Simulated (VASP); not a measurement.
VASP runs on FeS₂ (space group Pnnm) share one base input (PBE GGA, plane waves, VASP's PBE PAW potentials (set 64)) and change the settings named in each case.

File KPOINTS:
```
Automatic mesh
0
G
7 6 9
```

INCAR:
```
ENCUT=300
LASPH=.TRUE.
ALGO=Normal   ! blocked Davidson
ISIF=2
NELM=100
EDIFF=1E-6
PREC=Accurate
SIGMA=0.01
GGA=PE
LMAXMIX=4
ISMEAR=0   ! Gaussian
LREAL=.FALSE.   ! projection in real space or not
SYSTEM=FeS2
LCHARG=.FALSE.
LWAVE=.FALSE.
```

File POSCAR:
```
FeS2
1
    4.4955450000     0.0000000000     0.0000000000
    0.0000000000     5.4817950000     0.0000000000
    0.0000000000     0.0000000000     3.4310680000
Fe S
2 4
Direct
  0.5000000000   0.5000000000   0.5000000000
  0.0000000000   0.0000000000   0.0000000000
  0.2995900000   0.8781800000   0.5000000000
  0.7004100000   0.1218200000   0.5000000000
  0.7995900000   0.6218200000   0.0000000000
  0.2004100000   0.3781800000   0.0000000000
```

POTCAR, in this order: Fe S (PBE.64 set). Program: vasp_std.

| change | E (eV/atom) | P (GPa) | gap on the mesh (eV) |
|---|---|---|---|
| base run | -6.0046 | -5.71 | 0.75 |
| NBANDS = 28 | -6.0046 | -5.74 | 0.75 |
| KPOINTS 5×4×7 Γ-centred mesh shifted by (0.5, 0.5, 0.5) | -6.0047 | -5.71 | 0.81 |
| ISMEAR = -1, ISPIN = 2, parallel starting moments of 4 μB on both Fe, SIGMA = 0.02 | -6.0046 | -5.72 | 0.75 |
| ENCUT = 390 | -6.0059 | -5.49 | 0.75 |
| EDIFF = 1E-03 | -6.0046 | -5.28 | 0.75 |
 Energies of different potentials or functionals have different zeros.

The structure comes from a computed database's FeS2 entry; how it stands against other phases isn't given here. The cell was not relaxed at this level. All runs but the one with ISPIN = 2 are not spin-polarised. That one, started from parallel Fe moments, ends at the same energy and gap as the base run; no antiparallel start was tried.
